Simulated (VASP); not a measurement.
Here is the system:

```
LiBr
1.0
    3.89223     0.00000     0.00000
    0.00000     5.50444     0.00000
    0.00000     0.00000    26.68881
Li Br
6 6
Cartesian
  0.00000   0.00000   8.47911
  1.94611   2.75222  10.42524
  0.00000   0.00000  12.37136
  1.94611   2.75222  14.31745
  0.00000   0.00000  16.26357
  1.94611   2.75222  18.20969
  1.94611   0.00000  10.42524
  0.00000   2.75222   8.47911
  1.94611   0.00000  14.31745
  0.00000   2.75222  12.37136
  1.94611   0.00000  18.20969
  0.00000   2.75222  16.26357
```

Computed with PBE GGA, VASP's PBE PAW potentials (set 64) (plane waves; VASP). Settings: PREC = Normal, EDIFF = 1E-5, 450 eV cut-off, 5×4×1 Γ-centred mesh, Gaussian smearing of 0.050 eV, potentials Li_sv Br.

Task: The ions are relaxed. Predict the relaxed structure.

Result: 
```
LiBr
1.0
    3.89223     0.00000     0.00000
    0.00000     5.50444     0.00000
    0.00000     0.00000    26.68881
Li Br
6 6
Direct
  0.00000   0.00000   0.33132
  0.50000   0.50000   0.37879
  0.00000   0.00000   0.47007
  0.50000   0.50000   0.52993
  0.00000   0.00000   0.62121
  0.50000   0.50000   0.66868
  0.50000   0.00000   0.39096
  0.00000   0.50000   0.31455
  0.50000   0.00000   0.53775
  0.00000   0.50000   0.46225
  0.50000   0.00000   0.68545
  0.00000   0.50000   0.60904
```

Task: How much energy does the relaxation gain?

Result: The energy (σ→0) changes by -23.0 meV/atom, in 11 ionic steps.

The cell is a thin slab with vacuum, built from LiBr (rock salt): (110) face.
